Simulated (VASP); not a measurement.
# ScMo (Pm-3m) in VASP: notebook, part 3 of 3

VASP 6.6.1.

**4. Relaxation of cell and atoms, PBEsol**

This run uses another cell than the first one, of 19.91 Å³/atom, 1.139 times its volume.

File INCAR:

```
SYSTEM = ScMo
  PREC = Accurate
  ENCUT = 600
  EDIFF = 1E-6
  ISMEAR = -1
  SIGMA = 0.1
  LREAL = .FALSE.
  LASPH = .TRUE.
  NELM = 100
  ALGO = Normal
  ISIF = 3
  LWAVE = .FALSE.
  LCHARG = .FALSE.
  GGA = PS
  IBRION = 2
  NSW = 80
  EDIFFG = -0.03
```

File KPOINTS:

```
regular mesh
0
G
  7 7 7
  0 0 0
```

File POSCAR:

```
ScMo
1.0
    3.4150000000      0.0000000000      0.0000000000
    0.0000000000      3.4150000000      0.0000000000
    0.0000000000      0.0000000000      3.4150000000
Sc Mo
1 1
Direct
    0.0000000000      0.0000000000      0.0000000000
    0.5000000000      0.5000000000      0.5000000000
```

Potentials or basis: VASP PAW PBE potentials, release 64 (Sc_sv, Mo_sv).

Run with:

```console
cat potpaw_PBE.64/Sc_sv/POTCAR potpaw_PBE.64/Mo_sv/POTCAR > POTCAR
mpirun -np 1 vasp_std > vasp.out
```

OUTCAR:

```text
SYSTEM = ScMo
   PREC = Accurate
   ENCUT = 600
   EDIFF = 1E-6
   ISMEAR = -1
   LREAL = .FALSE.
   LASPH = .TRUE.
   NELM = 100
   ISIF = 3
   GGA = PS
   IBRION = 2
   NSW = 80
   EDIFFG = -0.03

 ion  position               nearest neighbor table
   1  0.000  0.000  0.000-   2 2.96   2 2.96   2 2.96   2 2.96   2 2.96   2 2.96   2 2.96   2 2.96

   2  0.500  0.500  0.500-   1 2.96   1 2.96   1 2.96   1 2.96   1 2.96   1 2.96   1 2.96   1 2.96

  LATTYP: Found a simple cubic cell.
 ALAT       =     3.4150000000

  Lattice vectors:

 A1 = (   3.4150000000,   0.0000000000,   0.0000000000)
 A2 = (   0.0000000000,   3.4150000000,   0.0000000000)
 A3 = (   0.0000000000,   0.0000000000,   3.4150000000)

Analysis of symmetry for initial positions (statically):
=====================================================================
 Subroutine PRICEL returns:
 Original cell was already a primitive cell.

 Routine SETGRP: Setting up the symmetry group for a
 simple cubic supercell.

 Subroutine GETGRP returns: Found 48 space group operations
 (whereof 48 operations were pure point group operations)
 out of a pool of 48 trial point group operations.

The static configuration has the point symmetry O_h .

Analysis of symmetry for dynamics (positions and initial velocities):
=====================================================================
 Subroutine PRICEL returns:
 Original cell was already a primitive cell.

 Routine SETGRP: Setting up the symmetry group for a
 simple cubic supercell.

 Subroutine GETGRP returns: Found 48 space group operations
 (whereof 48 operations were pure point group operations)
 out of a pool of 48 trial point group operations.

The dynamic configuration has the point symmetry O_h .

 Subroutine INISYM returns: Found 48 space group operations
 (whereof 48 operations are pure point group operations),
 and found     1 'primitive' translations

----------------------------------------------------------------------------------------

                                     Primitive cell

  volume of cell :      39.8265

  direct lattice vectors                    reciprocal lattice vectors
     3.415000000  0.000000000  0.000000000     0.292825769  0.000000000  0.000000000
     0.000000000  3.415000000  0.000000000     0.000000000  0.292825769  0.000000000
     0.000000000  0.000000000  3.415000000     0.000000000  0.000000000  0.292825769

  length of vectors
     3.415000000  3.415000000  3.415000000     0.292825769  0.292825769  0.292825769

  position of ions in fractional coordinates (direct lattice)
     0.000000000  0.000000000  0.000000000
     0.500000000  0.500000000  0.500000000

  ion indices of the primitive-cell ions
   primitive index   ion index
                 1           1
                 2           2

----------------------------------------------------------------------------------------

 KPOINTS: regular mesh

Automatic generation of k-mesh.
 Grid dimensions read from file:
 generate k-points for:    7    7    7

 Generating k-lattice:

  Cartesian coordinates                     Fractional coordinates (reciprocal lattice)
     0.041832253  0.000000000  0.000000000     0.142857143  0.000000000  0.000000000
     0.000000000  0.041832253  0.000000000     0.000000000  0.142857143  0.000000000
     0.000000000  0.000000000  0.041832253     0.000000000  0.000000000  0.142857143

  Length of vectors
     0.041832253  0.041832253  0.041832253

  Shift w.r.t. Gamma in fractional coordinates (k-lattice)
     0.000000000  0.000000000  0.000000000

 Subroutine IBZKPT returns following result:
 ===========================================

 Found     20 irreducible k-points:

 Following reciprocal coordinates:
            Coordinates               Weight
  0.000000  0.000000  0.000000      1.000000
  0.142857  0.000000  0.000000      6.000000
  0.285714  0.000000  0.000000      6.000000
  0.428571  0.000000  0.000000      6.000000
  0.142857  0.142857  0.000000     12.000000
  0.285714  0.142857  0.000000     24.000000
[... 12 lines left out ...]
  0.428571  0.428571  0.285714     24.000000
  0.428571  0.428571  0.428571      8.000000
   k-points           NKPTS =     20   k-points in BZ     NKDIM =     20   number of bands    NBANDS=     16
   number of dos      NEDOS =    301   number of ions     NIONS =      2
   total plane-waves  NPLWV =  21952
   dimension x,y,z NGX =    28 NGY =   28 NGZ =   28
   dimension x,y,z NGXF=    56 NGYF=   56 NGZF=   56
   ions per type =               1   1
   NGX,Y,Z   is equivalent  to a cutoff of  13.63, 13.63, 13.63 a.u.
   NGXF,Y,Z  is equivalent  to a cutoff of  27.26, 27.26, 27.26 a.u.
 SYSTEM =  ScMo
   PREC   = accura    normal or accurate (medium, high low for compatibility)
   ISTART =      0    job   : 0-new  1-cont  2-samecut
   ICHARG =      2    charge: 1-file 2-atom 10-const
   ISPIN  =      1    spin polarized calculation?
   LNONCOLLINEAR =      F non collinear calculations
   LSORBIT =      F    spin-orbit coupling
   LASPH  =      T    aspherical Exc in radial PAW
   ENCUT  =  600.0 eV  44.10 Ry    6.64 a.u.   6.82  6.82  6.82*2*pi/ulx,y,z
   NELM   =    100;   NELMIN=  2; NELMDL= -5     # of ELM steps
   EDIFF  = 0.1E-05   stopping-criterion for ELM
   LREAL  =      F    real-space projection
   EDIFFG = -.3E-01   stopping-criterion for IOM
   NSW    =     80    number of steps for IOM
   IBRION =      2    ionic relax: 0-MD 1-quasi-New 2-CG
   NFREE  =      1    steps in history (QN), initial steepest desc. (CG)
   ISIF   =      3    stress and relaxation
   ISYM   =      2    0-nonsym 1-usesym 2-fastsym
   POTIM  = 0.5000    time-step for ionic-motion
   TEBEG  =    0.0;   TEEND  =   0.0 temperature during run
   PSTRESS=    0.0 pullay stress
   NELECT =      25.0000    total number of electrons
   NUPDOWN=      -1.0000    fix difference up-down
   EMIN   =  10.00;   EMAX   =-10.00  energy-range for DOS
   EFERMI =   0.00;   METHOD = LEGACY
   ISMEAR =    -1;   SIGMA  =   0.10  broadening in eV -4-tet -1-fermi 0-gaus
   EFERMI_NEDOS =   21; number of points for ismear=-14 and -15
   IALGO  =     38    algorithm
   IMIX   =      4    mixing-type and parameters
     AMIX     =   0.40;   BMIX     =  1.00
     AMIX_MAG =   1.60;   BMIX_MAG =  1.00
  volume/ion in A,a.u.               =      19.91       134.38
  Fermi-wavevector in a.u.,A,eV,Ry     =   1.401729  2.648884 26.733336  1.964845
  Thomas-Fermi vector in A             =   2.524562
   LORBIT       =      0    0 simple, 1 ext, 2 COOP (PROOUT), +10 PAW based schemes
   GGA     = PS    functional components
   LHFCALC =     F    Hartree Fock is set to
   AEXX    =    0.0000 exact exchange contribution
   IVDW    =     0    specifies the selected vdW correction
   LEPSILON=     F    determine dielectric tensor
   LRPA    =     F    only Hartree local field effects (RPA)
 conjugate gradient relaxation of ions
 non-spin polarized calculation
  energy-cutoff  :      600.00
  volume of cell :       39.83
 maximum number of plane-waves:      1357
 NGX is ok and might be reduce to    28
   NGX = 13   NGY = 13   NGZ = 13

--------------------------------------- Ionic step        1  -------------------------------------------

 number of electron      24.9999995 magnetization

 Free energy of the ion-electron system (eV)
  ---------------------------------------------------
  ext. energy  EPLUGINS =         0.00000000
  ---------------------------------------------------
  free energy    TOTEN  =       -17.47640096 eV

  energy without entropy =      -17.35177993  energy(sigma->0) =      -17.41409044

------------------------ aborting loop because EDIFF is reached ----------------------------------------

  FORCE on cell =-STRESS in cart. coord.  units (eV):
  Direction    XX          YY          ZZ          XY          YZ          ZX
  --------------------------------------------------------------------------------------
  -------------------------------------------------------------------------------------
  Total       -3.1498876     -3.1498876     -3.1498876     -0.0000000      0.0000000     -0.0000000
  in kB     -126.7166004   -126.7166004   -126.7166004     -0.0000000      0.0000000     -0.0000000
  external PRESSURE =    -126.7166004 kB  Pullay stress =       0.0000000 kB
[... 57 lines left out ...]
  energy  without entropy=      -17.4188312003  energy(sigma->0) =      -17.46240237

--------------------------------------- Ionic step        3  -------------------------------------------

 number of electron      25.0000002 magnetization

 Free energy of the ion-electron system (eV)
  ---------------------------------------------------
  ext. energy  EPLUGINS =         0.00000000
  ---------------------------------------------------
  free energy    TOTEN  =       -17.68491717 eV

  energy without entropy =      -17.58391286  energy(sigma->0) =      -17.63441501

 E-fermi :   7.7771     XC(G=0): -12.1539

 val. band max:        7.7652580278   @ k =   0.4286   0.1429   0.0000
 cond. band min:       7.8296484825   @ k =   0.2857   0.1429   0.0000
 fundamental gap:      0.0643904547
 Fermi energy:         7.7770711461

 k-point     1 :       0.0000    0.0000    0.0000
  band No.  band energies     occupation
      1     -52.2599      2.00000
      2     -40.1935      2.00000
      3     -26.3356      2.00000
      4     -26.3356      2.00000
      5     -26.3356      2.00000
      6     -18.8660      2.00000
[... 8 lines left out ...]
     15      11.3897      0.00000
     16      11.3897      0.00000
[... 388 lines left out ...]
  FREE ENERGIE OF THE ION-ELECTRON SYSTEM (eV)
  ---------------------------------------------------
  free  energy   TOTEN  =       -17.6849171657 eV

  energy  without entropy=      -17.5839128627  energy(sigma->0) =      -17.63441501

 reached required accuracy - stopping structural energy minimisation
```

CONTCAR:

```text
ScMo
   1.00000000000000
     3.2754795317901761    0.0000000000000000   -0.0000000000000000
    -0.0000000000000000    3.2754795317901761    0.0000000000000000
    -0.0000000000000000    0.0000000000000000    3.2754795317901761
  Sc              Mo
     1     1
Direct
     0.0000000000000000    0.0000000000000000    0.0000000000000000
     0.5000000000000000    0.5000000000000000    0.5000000000000000

  0.00000000E+00  0.00000000E+00  0.00000000E+00
  0.00000000E+00  0.00000000E+00  0.00000000E+00
```

It took 44 s on 1 thread of Intel Xeon Platinum 8259CL at 2.50GHz (Skylake/Cascade Lake), shared host; peak memory 0.17 GiB.

Results:

| Item | Value |
| --- | --- |
| Free energy | -17.6849 eV |
| Relaxed volume | 17.57 Å³/atom |
| Relaxed cell | a = 3.275 Å, b = 3.275 Å, c = 3.275 Å, α = 90.00°, β = 90.00°, γ = 90.00° |
| Space group after relaxing (to 0.05 Å) | Pm-3m (No. 221) |
| Energy gained by relaxing | 104.3 meV/atom |
| Ionic steps | 3 |
| Pressure after relaxing | -0.3 GPa |

The path:
```tsv
step	energy change (eV)	largest force (eV/Å)	pressure (GPa)	volume (Å³)
1	0.0000	0.0000	-12.67	39.83
2	-0.0296	0.0000	17.14	31.42
3	-0.2085	0.0000	-0.27	35.14
```

Final structure:
```
CELL_PARAMETERS angstrom
3.27548 0.00000 0.00000
0.00000 3.27548 0.00000
0.00000 0.00000 3.27548
ATOMIC_POSITIONS crystal
Sc 0.00000 0.00000 0.00000
Mo 0.50000 0.50000 0.50000
```

Caveat: the PAW data sets were made with another functional, which shifts forces and pressure a little.

**5. The runs side by side**

```csv
task,cell,cutoff (eV),gap on the mesh (eV),pressure (GPa),relaxed volume (Å³/atom)
single point,"a = 3.270 Å, 2 atoms",520,none,0.3,-
relaxation of cell and atoms,"relaxed from a = 3.270 Å, 2 atoms",600,none,0.0,17.53
relaxation of cell and atoms,"relaxed from a = 3.415 Å, 2 atoms",600,none,-0.3,17.57
```

Alike in all rows: level PBEsol; potentials or basis VASP PAW PBE potentials, release 64 (Sc_sv, Mo_sv); no spin polarisation; k mesh 7 × 7 × 7; smearing fermi-dirac 0.1 eV.

Caveats: the PAW data sets were made with another functional, which shifts forces and pressure a little.

Absolute energies hang on the potentials; compare differences alone.
